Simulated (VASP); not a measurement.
Level of theory: r2SCAN meta-GGA, VASP's PBE PAW potentials (set 64) (plane waves; VASP 6.6.1).

VASP ran on this input.

**POSCAR**
```
SrTiO3
1
    3.9131558912     0.0000000000    -0.0000000000
    0.0000000000     3.9131558912     0.0000000000
   -0.0000000000     0.0000000000     3.9131558912
Sr Ti O
1 1 3
Direct
  0.0000000000   0.0000000000   0.0000000000
  0.5000000000   0.5000000000   0.5000000000
  0.5000000000   0.0000000000   0.5000000000
  0.0000000000   0.5000000000   0.5000000000
  0.5000000000   0.5000000000   0.0000000000
```

**INCAR**
```
LREAL=.FALSE.
METAGGA=R2SCAN
NELM=100   # most electronic steps
LWAVE=.FALSE.
NEDOS=1001   # DOS grid
LMIXTAU=.TRUE.
SIGMA=0.01
SYSTEM=SrTiO3
ALGO=Normal   # blocked Davidson
ISMEAR=0   # Gaussian
EDIFF=1E-7   # SCF stop (eV)
LOPTICS=.TRUE.
LMAXMIX=4   # l cut-off of mixed one-centre charges
LASPH=.TRUE.
NBANDS=72
PREC=Accurate
ENCUT=520   # plane-wave cut-off (eV)
CSHIFT=0.1
LCHARG=.FALSE.
LPEAD=.TRUE.
```

### KPOINTS
```
Automatic mesh
0
Gamma
7 7 7
0 0 0
```

POTCAR, in this order: Sr_sv Ti_sv O (PBE.64 set). Program: vasp_std.

What VASP printed:

### OSZICAR
```
       N       E                     dE             d eps       ncg     rms          rms(c)
DAV:   1     0.330138740446E+03    0.33014E+03   -0.16041E+04  2904   0.628E+02
DAV:   2    -0.512575508766E+02   -0.38140E+03   -0.35221E+03  3024   0.216E+02
DAV:   3    -0.851332265283E+02   -0.33876E+02   -0.32528E+02  3864   0.605E+01
DAV:   4    -0.862400345014E+02   -0.11068E+01   -0.11017E+01  3464   0.953E+00
DAV:   5    -0.862492688843E+02   -0.92344E-02   -0.92336E-02  3344   0.823E-01    0.271E+01
DAV:   6    -0.639081419322E+02    0.22341E+02   -0.69036E+00  3840   0.260E+01    0.139E+01
DAV:   7    -0.626530810019E+02    0.12551E+01   -0.18507E+00  3240   0.472E+00    0.674E+00
DAV:   8    -0.654319355900E+02   -0.27789E+01   -0.75084E-01  3160   0.340E+00    0.273E+00
DAV:   9    -0.627596573783E+02    0.26723E+01   -0.41476E-01  2992   0.287E+00    0.119E+00
DAV:  10    -0.632325313686E+02   -0.47287E+00   -0.78079E-02  3272   0.121E+00    0.644E-01
DAV:  11    -0.633200533453E+02   -0.87522E-01   -0.16293E-02  3208   0.663E-01    0.265E-01
DAV:  12    -0.633214778809E+02   -0.14245E-02   -0.34650E-03  3280   0.322E-01    0.229E-01
DAV:  13    -0.633292230917E+02   -0.77452E-02   -0.17214E-03  3200   0.190E-01    0.102E-01
DAV:  14    -0.633302404427E+02   -0.10174E-02   -0.56147E-04  3320   0.978E-02    0.499E-02
DAV:  15    -0.633305076576E+02   -0.26721E-03   -0.14560E-04  3160   0.619E-02    0.270E-02
DAV:  16    -0.633305655845E+02   -0.57927E-04   -0.40807E-05  3824   0.260E-02    0.172E-02
DAV:  17    -0.633305871042E+02   -0.21520E-04   -0.18632E-05  3336   0.199E-02    0.481E-03
DAV:  18    -0.633306027448E+02   -0.15641E-04   -0.96610E-06  3144   0.116E-02    0.443E-03
DAV:  19    -0.633306016988E+02    0.10460E-05   -0.33950E-07  3648   0.257E-03    0.344E-03
DAV:  20    -0.633306030180E+02   -0.13192E-05   -0.37804E-07  3240   0.265E-03    0.738E-04
DAV:  21    -0.633306035359E+02   -0.51784E-06   -0.25596E-07  3664   0.195E-03    0.145E-03
DAV:  22    -0.633306035263E+02    0.95288E-08   -0.70942E-08  3160   0.117E-03
   1 F= -.63330604E+02 E0= -.63330604E+02  d E =-.791096E-14
 imaginary and real dielectric function
```

OUTCAR:
```
------------------------ aborting loop because EDIFF is reached ----------------------------------------
  FORCE on cell =-STRESS in cart. coord.  units (eV):
  Direction    XX          YY          ZZ          XY          YZ          ZX
  --------------------------------------------------------------------------------------
  Total        0.0034319      0.0034319      0.0034319     -0.0000000      0.0000000     -0.0000000
  in kB        0.0917613      0.0917613      0.0917613     -0.0000000      0.0000000     -0.0000000
  external PRESSURE =       0.0917613 kB  Pullay stress =       0.0000000 kB
  volume of cell :       59.92
      direct lattice vectors                 reciprocal lattice vectors
     3.913155891  0.000000000  0.000000000     0.255548214  0.000000000  0.000000000
     0.000000000  3.913155891  0.000000000     0.000000000  0.255548214  0.000000000
     0.000000000  0.000000000  3.913155891     0.000000000  0.000000000  0.255548214
 POSITION                                       TOTAL-FORCE (eV/Angst)
 -----------------------------------------------------------------------------------
      0.00000      0.00000      0.00000         0.000000      0.000000      0.000000
      1.95658      1.95658      1.95658         0.000000      0.000000      0.000000
      1.95658      0.00000      1.95658         0.000000      0.000000      0.000000
      0.00000      1.95658      1.95658         0.000000      0.000000      0.000000
      1.95658      1.95658      0.00000         0.000000      0.000000      0.000000
 -----------------------------------------------------------------------------------
    total drift:                                0.000000      0.000000     -0.000000
  FREE ENERGIE OF THE ION-ELECTRON SYSTEM (eV)
  ---------------------------------------------------
  free  energy   TOTEN  =       -63.3306035263 eV

  energy  without entropy=      -63.3306035263  energy(sigma->0) =      -63.33060353

 plasma frequency squared (from intraband transitions) (eV^2)
  --------------------------------------------------------------------------------------
       0.000       0.000       0.000
       0.000       0.000       0.000
       0.000       0.000       0.000

 plasma frequency squared (from interband transitions, int dw w eps(2)(w)) (eV^2)
  --------------------------------------------------------------------------------------
     697.100       0.000      -0.000      -0.000      -0.000      -0.000
      -0.000       0.000     697.100       0.000      -0.000       0.000
      -0.000       0.000      -0.000      -0.000     697.100       0.000
```
(Selected blocks of OUTCAR.)

File OUTCAR:
```
 val. band max:        3.7310749226   @ k =   0.4286   0.4286   0.4286

 cond. band min:       6.0604120305   @ k =   0.0000   0.0000   0.0000


 Fermi energy:         3.7795875014

 k-point     1 :       0.0000    0.0000    0.0000
  band No.  band energies     occupation
      1     -54.9033      2.00000
      2     -30.0962      2.00000
      3     -30.0962      2.00000
      4     -30.0962      2.00000
      5     -30.0917      2.00000
      6     -14.5977      2.00000
      7     -13.6605      2.00000
      8     -13.6605      2.00000
      9     -11.4651      2.00000
     10     -11.4651      2.00000
     11     -11.4651      2.00000
     12       0.8969      2.00000
     13       0.8969      2.00000
     14       0.8969      2.00000
     15       2.5950      2.00000
     16       2.5950      2.00000
     17       2.5950      2.00000
     18       3.4118      2.00000
     19       3.4118      2.00000
     20       3.4118      2.00000
     21       6.0604      0.00000
     22       6.0604      0.00000
     23       6.0604      0.00000
     24       8.3495      0.00000
     25       8.3495      0.00000
     26       9.7630      0.00000
     27       9.7630      0.00000
     28      10.8168      0.00000
     29      12.8011      0.00000
     30      12.8011      0.00000
     31      12.8011      0.00000
     32      20.4645      0.00000
     33      22.0151      0.00000
     34      22.0151      0.00000
     35      22.0151      0.00000
     36      25.4377      0.00000
     37      25.4377      0.00000
     38      26.0422      0.00000
     39      26.0422      0.00000
     40      26.0422      0.00000
     41      26.4898      0.00000
     42      27.9189      0.00000
     43      27.9189      0.00000
     44      27.9189      0.00000
     45      31.5834      0.00000
     46      31.5834      0.00000
     47      31.5834      0.00000
     48      35.0633      0.00000
     49      35.0633      0.00000
     50      35.0633      0.00000
     51      35.9735      0.00000
...
```

The dielectric response may not be converged in the k-mesh. The 7 7 7 mesh also misses the zone corner R, where the valence band peaks, so the printed band maximum is only that of the nearest mesh point.

The compound is SrTiO3 in the cubic perovskite structure, the ideal cubic form; the compound is cubic at room temperature and distorts only at low temperature. It was relaxed first.
